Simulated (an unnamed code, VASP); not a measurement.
# LaMnAs3 in VASP and in the unnamed code

```
La As Mn
1.0
     4.57390    0.00000    0.00000
     0.00000    4.57390    0.00000
     0.00000    0.00000    4.57390
La As Mn
1 3 1
Cartesian
  0.0000 0.0000 0.0000
  2.2870 2.2870 0.0000
  0.0000 2.2870 2.2870
  2.2870 0.0000 2.2870
  2.2870 2.2870 2.2870
```

The cell was built by a generator and needn't be a form met in nature.

Alike in both runs: task single point; functional LDA; k mesh 4 × 4 × 4; occupations tetrahedron; no spin polarisation.

|  | VASP | unnamed code |
| --- | --- | --- |
| version | VASP 6.6.1 | unnamed code |
| potentials or method | VASP PAW LDA potentials, release 64 (La, As, Mn_pv) | PAW plane waves |
| plane-wave cutoff (eV) | 520 | 420 |
| valence electrons in the cell | 39 | 71 |

|  | VASP | unnamed code | unnamed code less VASP |
| --- | --- | --- | --- |
| gap on the k mesh at the Fermi level (eV) | none | none | - |
| pressure (GPa) | 3.1 | 2.9 | -0.22 |

A gap of «none» marks a metal or a gap that the smearing closes. The two sets of potentials don't hold the same shells in valence. The unnamed code warned: «band_table_not_solved_further».

Caveats: tetrahedron occupations give inexact forces and stress in metals. Spin polarisation is off, so any magnetic state and its effect on volume and gap are missing. Spin-orbit coupling is left out, which matters for the levels of La.

Run times:

|  | VASP | unnamed code |
| --- | --- | --- |
| wall time | not given | 4.6 s |
| run on | 1 core | 1 thread |
| processor | Intel Xeon Platinum 8488C (Sapphire Rapids) | Intel Xeon Platinum 8488C (Sapphire Rapids) |
| launch command | `mpirun -np 1 vasp_std > vasp.out` | `dft run input.yaml --threads 1 --pin off --max-ram 2560MiB --backend cpu --events-out ev --progress --plain --runs-dir out` |

Each time is that of a single run on a shared host, so it is rough. A run may also have computed things that aren't shown. The unnamed code was a development build.
